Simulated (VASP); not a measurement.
# KNbAg2Se4 (P1) in VASP: single point with PBE

Aim: the single point of KNbAg2Se4 with PBE.

Everything below comes from runs of VASP 6.6.1. Logs are shortened: lines on timing, memory, paths and dates and some standing lists are left out, and cuts for length are marked.

**1. The cell of the first run**

The typed cell holds 16 atoms: a = 7.536 Å, b = 5.767 Å, c = 10.161 Å, α = 70.48°, β = 89.44°, γ = 87.36°.

**2. Single point, PBE**

File INCAR:

```
PREC = Accurate
ENCUT = 520
EDIFF = 1E-7
ISMEAR = -1
SIGMA = 0.1
LREAL = Auto
LASPH = T
NELM = 100
ALGO = Normal
ISIF = 2
LWAVE = F
LCHARG = F
GGA = PE
NBANDS = 82
```

File KPOINTS:

```
Automatic mesh
0
Gamma
  3 4 2
  0.5 0 0
```

File POSCAR:

```
KNbAg2Se4
1.0
   -7.5334570000     -0.0159960000      0.1770530000
   -0.1302170000      0.1537370000      5.7629930000
   -0.0454540000      9.6646030000      3.1383410000
K Nb Se Ag
2 2 8 4
Direct
    0.7555420000      0.4615170000      0.3619610000
    0.2482610000      0.8263690000      0.6435320000
    0.7344920000      0.0070610000      0.7757600000
    0.2413170000      0.7767000000      0.2133140000
    0.7433150000      0.6768070000      0.9943210000
    0.2562290000      0.6148030000      0.0153440000
    0.0094040000      0.2618580000      0.7734250000
    0.0044650000      0.9998550000      0.2227320000
    0.4995110000      0.2209360000      0.7964260000
    0.4939730000      0.0216000000      0.2194450000
    0.7387750000      0.8623680000      0.5833860000
    0.2543600000      0.4403790000      0.4232020000
    0.7464430000      0.4741170000      0.7813180000
    0.2470280000      0.2549310000      0.2121790000
    0.9890780000      0.9186680000      0.0064580000
    0.4909210000      0.9038900000      0.0033090000
```

Potentials or basis: VASP PAW PBE potentials, release 64 (K_sv, Nb_sv, Se, Ag).

Command:

```sh
$ cat potpaw_PBE.64/K_sv/POTCAR potpaw_PBE.64/Nb_sv/POTCAR potpaw_PBE.64/Se/POTCAR potpaw_PBE.64/Ag/POTCAR > POTCAR
$ mpirun -np 1 vasp_std > vasp.out
```

OUTCAR:

```text
PREC = Accurate
   ENCUT = 520
   EDIFF = 1E-7
   ISMEAR = -1
   LREAL = Auto
   LASPH = T
   NELM = 100
   ISIF = 2
   GGA = PE

 ion  position               nearest neighbor table
   1  0.756  0.462  0.362-
   2  0.248  0.826  0.644-
   3  0.734  0.007  0.776-   9 2.16  11 2.37   5 2.39   7 2.59  13 2.72  16 2.86  15 2.94  13 3.05

   4  0.241  0.777  0.213-   8 2.17  12 2.35  10 2.44   6 2.48  15 2.74  14 2.76  16 2.76  14 3.01

   5  0.743  0.677  0.994-  16 2.28   3 2.39  15 2.40  13 2.78
   6  0.256  0.615  0.015-  14 2.36  16 2.46   4 2.48  15 2.59
   7  0.009  0.262  0.773-  13 2.30  15 2.54   3 2.59
   8  0.004  1.000  0.223-   4 2.17  14 2.38  15 2.40
   9  0.500  0.221  0.796-   3 2.16  16 2.28  13 2.39
  10  0.494  0.022  0.219-  14 2.23   4 2.44  16 2.51
  11  0.739  0.862  0.583-   3 2.37  13 2.46
  12  0.254  0.440  0.423-   4 2.35  14 2.70
  13  0.746  0.474  0.781-   7 2.30   9 2.39  11 2.46   3 2.72   5 2.78   3 3.05
  14  0.247  0.255  0.212-  10 2.23   6 2.36   8 2.38  12 2.70   4 2.76   4 3.01
  15  0.989  0.919  0.006-   5 2.40   8 2.40   7 2.54   6 2.59   4 2.74   3 2.94
  16  0.491  0.904  0.003-   5 2.28   9 2.28   6 2.46  10 2.51   4 2.76   3 2.86

  LATTYP: Found a triclinic cell.
 ALAT       =     5.7665136651
 B/A-ratio  =     1.7621541841
 C/A-ratio  =     1.3067781848
 COS(alpha) =     0.0097095449
 COS(beta)  =     0.0460000430
 COS(gamma) =     0.3341157517

  Lattice vectors:

 A1 = (  -0.1302170000,   0.1537370000,   5.7629930000)
 A2 = (  -0.0454540000,   9.6646030000,   3.1383410000)
 A3 = (  -7.5334570000,  -0.0159960000,   0.1770530000)

Analysis of symmetry for initial positions (statically):
=====================================================================
 Subroutine PRICEL returns:
 Original cell was already a primitive cell.

 Routine SETGRP: Setting up the symmetry group for a
 triclinic supercell.

 Subroutine GETGRP returns: Found  1 space group operations
 (whereof  1 operations were pure point group operations)
 out of a pool of  2 trial point group operations.

The static configuration has the point symmetry C_1 .

Analysis of symmetry for dynamics (positions and initial velocities):
=====================================================================
 Subroutine PRICEL returns:
 Original cell was already a primitive cell.

 Routine SETGRP: Setting up the symmetry group for a
 triclinic supercell.

 Subroutine GETGRP returns: Found  1 space group operations
 (whereof  1 operations were pure point group operations)
 out of a pool of  2 trial point group operations.

The dynamic configuration has the point symmetry C_1 .

 Subroutine INISYM returns: Found  1 space group operations
 (whereof  1 operations are pure point group operations),
 and found     1 'primitive' translations

----------------------------------------------------------------------------------------

                                     Primitive cell

  volume of cell :     415.7326

  direct lattice vectors                    reciprocal lattice vectors
    -7.533457000 -0.015996000  0.177053000    -0.132812683  0.000352905 -0.003010367
    -0.130217000  0.153737000  5.762993000     0.004236733 -0.056850269  0.175133248
    -0.045454000  9.664603000  3.138341000    -0.000287215  0.104375279 -0.002790866

  length of vectors
     7.535554260  5.766513665 10.161486183     0.132847265  0.184178060  0.104412980

  position of ions in fractional coordinates (direct lattice)
     0.755542000  0.461517000  0.361961000
     0.248261000  0.826369000  0.643532000
     0.734492000  0.007061000  0.775760000
     0.241317000  0.776700000  0.213314000
     0.743315000  0.676807000  0.994321000
     0.256229000  0.614803000  0.015344000
[... 8 lines left out ...]
     0.989078000  0.918668000  0.006458000
     0.490921000  0.903890000  0.003309000

  ion indices of the primitive-cell ions
   primitive index   ion index
                 1           1
                 2           2
                 3           3
                 4           4
                 5           5
                 6           6
[... 8 lines left out ...]
                15          15
                16          16

----------------------------------------------------------------------------------------

 KPOINTS: Automatic mesh

Automatic generation of k-mesh.
 Grid dimensions read from file:
 generate k-points for:    3    4    2

 Generating k-lattice:

  Cartesian coordinates                     Fractional coordinates (reciprocal lattice)
    -0.044270894  0.000117635 -0.001003456     0.333333333 -0.000000000 -0.000000000
     0.001059183 -0.014212567  0.043783312     0.000000000  0.250000000  0.000000000
    -0.000143607  0.052187640 -0.001395433     0.000000000  0.000000000  0.500000000

  Length of vectors
     0.044282422  0.046044515  0.052206490

  Shift w.r.t. Gamma in fractional coordinates (k-lattice)
     0.500000000  0.000000000  0.000000000

 Subroutine IBZKPT returns following result:
 ===========================================

 Found     14 irreducible k-points:

 Following reciprocal coordinates:
            Coordinates               Weight
  0.166667  0.000000 -0.000000      2.000000
  0.500000 -0.000000 -0.000000      1.000000
  0.166667  0.250000  0.000000      2.000000
  0.500000  0.250000  0.000000      2.000000
 -0.166667  0.250000  0.000000      2.000000
  0.166667  0.500000  0.000000      2.000000
  0.500000  0.500000  0.000000      1.000000
  0.166667  0.000000  0.500000      2.000000
  0.500000  0.000000  0.500000      1.000000
  0.166667  0.250000  0.500000      2.000000
  0.500000  0.250000  0.500000      2.000000
 -0.166667  0.250000  0.500000      2.000000
  0.166667  0.500000  0.500000      2.000000
  0.500000  0.500000  0.500000      1.000000
   k-points           NKPTS =     14   k-points in BZ     NKDIM =     14   number of bands    NBANDS=     82
   number of dos      NEDOS =    301   number of ions     NIONS =     16
   total plane-waves  NPLWV = 215040
   dimension x,y,z NGX =    56 NGY =   48 NGZ =   80
   dimension x,y,z NGXF=   112 NGYF=   96 NGZF=  160
   ions per type =               2   2   8   4
   NGX,Y,Z   is equivalent  to a cutoff of  12.35, 13.84, 13.09 a.u.
   NGXF,Y,Z  is equivalent  to a cutoff of  24.71, 27.68, 26.18 a.u.
 SYSTEM =  unknown system
   PREC   = accura    normal or accurate (medium, high low for compatibility)
   ISTART =      0    job   : 0-new  1-cont  2-samecut
   ICHARG =      2    charge: 1-file 2-atom 10-const
   ISPIN  =      1    spin polarized calculation?
   LNONCOLLINEAR =      F non collinear calculations
   LSORBIT =      F    spin-orbit coupling
   LASPH  =      T    aspherical Exc in radial PAW
   ENCUT  =  520.0 eV  38.22 Ry    6.18 a.u.  14.01 10.72 18.89*2*pi/ulx,y,z
   NELM   =    100;   NELMIN=  2; NELMDL= -5     # of ELM steps
   EDIFF  = 0.1E-06   stopping-criterion for ELM
   LREAL  =      T    real-space projection
   EDIFFG = 0.1E-05   stopping-criterion for IOM
   NSW    =      0    number of steps for IOM
   IBRION =     -1    ionic relax: 0-MD 1-quasi-New 2-CG
   NFREE  =      0    steps in history (QN), initial steepest desc. (CG)
   ISIF   =      2    stress and relaxation
   ISYM   =      2    0-nonsym 1-usesym 2-fastsym
   POTIM  = 0.5000    time-step for ionic-motion
   TEBEG  =    0.0;   TEEND  =   0.0 temperature during run
   PSTRESS=    0.0 pullay stress
   NELECT =     136.0000    total number of electrons
   NUPDOWN=      -1.0000    fix difference up-down
   EMIN   =  10.00;   EMAX   =-10.00  energy-range for DOS
   EFERMI =   0.00;   METHOD = LEGACY
   ISMEAR =    -1;   SIGMA  =   0.10  broadening in eV -4-tet -1-fermi 0-gaus
   EFERMI_NEDOS =   21; number of points for ismear=-14 and -15
   IALGO  =     38    algorithm
   IMIX   =      4    mixing-type and parameters
     AMIX     =   0.40;   BMIX     =  1.00
     AMIX_MAG =   1.60;   BMIX_MAG =  1.00
  volume/ion in A,a.u.               =      25.98       175.34
  Fermi-wavevector in a.u.,A,eV,Ry     =   1.128019  2.131647 17.312421  1.272427
  Thomas-Fermi vector in A             =   2.264707
   LORBIT       =      0    0 simple, 1 ext, 2 COOP (PROOUT), +10 PAW based schemes
   GGA     = PE    functional components
[... 5 lines left out ...]
 non-spin polarized calculation
  energy-cutoff  :      520.00
  volume of cell :      415.73
 maximum number of plane-waves:     11242
   NGX = 27   NGY = 21   NGZ = 37

 number of electron     135.9999996 magnetization

 Free energy of the ion-electron system (eV)
  ---------------------------------------------------
  ext. energy  EPLUGINS =         0.00000000
  ---------------------------------------------------
  free energy    TOTEN  =       -66.21408271 eV

  energy without entropy =      -66.21333779  energy(sigma->0) =      -66.21371025

 E-fermi :   4.2698     XC(G=0):  -9.0166

 val. band max:        3.5200370381   @ k =   0.1667   0.5000   0.5000
 cond. band min:       4.9647713817   @ k =   0.5000   0.0000   0.5000
 fundamental gap:      1.4447343436
 Fermi energy:         4.2697861518

 k-point     1 :       0.1667    0.0000   -0.0000
  band No.  band energies     occupation
      1     -51.5021      2.00000
      2     -51.4373      2.00000
      3     -27.9024      2.00000
      4     -27.8389      2.00000
      5     -27.7022      2.00000
      6     -27.6488      2.00000
[... 72 lines left out ...]
     79       6.4225      0.00000
     80       8.1276      0.00000

 k-point     2 :       0.5000   -0.0000   -0.0000
  band No.  band energies     occupation
      1     -51.5021      2.00000
      2     -51.4373      2.00000
      3     -27.9024      2.00000
      4     -27.8389      2.00000
      5     -27.7021      2.00000
      6     -27.6489      2.00000
[... 72 lines left out ...]
     79       7.2118      0.00000
     80       7.3179      0.00000
[... 911 lines left out ...]
     79       7.7222      0.00000
     80       7.8057      0.00000

 k-point    14 :       0.5000    0.5000    0.5000
  band No.  band energies     occupation
      1     -51.5020      2.00000
      2     -51.4372      2.00000
      3     -27.9050      2.00000
      4     -27.8418      2.00000
      5     -27.7025      2.00000
      6     -27.6503      2.00000
[... 72 lines left out ...]
     79       8.0515      0.00000
     80       8.1438      0.00000
 [bands above 80 left out]

------------------------ aborting loop because EDIFF is reached ----------------------------------------

  FORCE on cell =-STRESS in cart. coord.  units (eV):
  Direction    XX          YY          ZZ          XY          YZ          ZX
  --------------------------------------------------------------------------------------
  -------------------------------------------------------------------------------------
  Total       52.4157071     30.1946958     42.4231635      1.4863852     -6.8501331     16.7815198
  in kB      202.0030675    116.3662864    163.4931521      5.7283282    -26.3994892     64.6737145
  external PRESSURE =     160.6208353 kB  Pullay stress =       0.0000000 kB

 VOLUME and BASIS-vectors are now :
 -----------------------------------------------------------------------------
  energy-cutoff  :      520.00
  volume of cell :      415.73
      direct lattice vectors                 reciprocal lattice vectors
    -7.533457000 -0.015996000  0.177053000    -0.132812683  0.000352905 -0.003010367
    -0.130217000  0.153737000  5.762993000     0.004236733 -0.056850269  0.175133248
    -0.045454000  9.664603000  3.138341000    -0.000287215  0.104375279 -0.002790866

 POSITION                                       TOTAL-FORCE (eV/Angst)
 -----------------------------------------------------------------------------------
     -5.76839      3.55708      3.92945         0.041417      0.068921      0.035439
     -2.00712      6.34255      6.82594         0.046346     -0.068931     -0.011260
     -5.56944      7.48675      2.60534        -5.659567     -0.375396     -2.672660
     -1.92879      2.17714      5.18829        -4.485430      0.840597     -3.492564
     -5.73306      9.70188      7.15256        -1.771787      0.703313     -4.018354
     -2.01105      0.23871      3.63663         0.770531     -2.057126      0.346295
[... 8 lines left out ...]
     -7.57110      0.18783      5.48966        -0.314087     -1.390455      0.239479
     -3.81618      0.16309      5.30642         1.385188      1.802288      0.556968
 -----------------------------------------------------------------------------------
    total drift:                               -0.003518     -0.021086      0.003864

  FREE ENERGIE OF THE ION-ELECTRON SYSTEM (eV)
  ---------------------------------------------------
  free  energy   TOTEN  =       -66.2140827101 eV

  energy  without entropy=      -66.2133377880  energy(sigma->0) =      -66.21371025
```

Run time: 16 min. Hardware: 1 thread of AMD EPYC 7R13 (Zen 3), shared host; peak memory 0.64 GiB.

Results:

* Free energy: -66.2141 eV
* Pressure: 16.1 GPa
* Largest force: 8.364 eV/Å
* Band gap on the k mesh: 1.44 eV (least direct gap 1.59 eV)

Forces on the atoms (eV/Å):
```
K    0.041  0.069  0.035
K    0.046 -0.069 -0.011
Nb  -5.660 -0.375 -2.673
Nb  -4.485  0.841 -3.493
Se  -1.772  0.703 -4.018
Se   0.771 -2.057  0.346
Se  -1.838 -0.768 -1.780
Se   6.473  1.650  2.994
Se   6.516 -2.737  4.473
Se  -3.901  0.812 -1.796
Se   0.266 -2.072  0.429
Se   0.034  1.223 -0.571
Ag   0.807  0.851  2.620
Ag   1.632  1.516  2.647
Ag  -0.314 -1.390  0.239
Ag   1.385  1.802  0.557
```

Levels at points of the mesh, in eV from the valence-band top:
```tsv
k point	band 65	band 66	band 67	band 68	band 69	band 70	band 71	band 72
(0.50, 0.00, 0.00)	-1.14	-1.04	-0.73	-0.42	1.56	1.71	1.89	2.05
(0.50, 0.50, 0.00)	-0.84	-0.68	-0.31	-0.12	1.90	1.94	2.05	2.13
(0.50, 0.00, 0.50)	-1.00	-0.92	-0.62	-0.36	1.44	1.61	1.88	2.07
(0.50, 0.50, 0.50)	-0.77	-0.68	-0.36	-0.19	1.86	1.93	2.03	2.13
```

Caveat: the stress differs along the axes, from 12 to 20 GPa; a shifted mesh leaves out Γ, where band edges can lie; forces of over 1 eV/Å act on the atoms, so gaps and moduli don't describe the material at rest. A k mesh can miss the band edges.
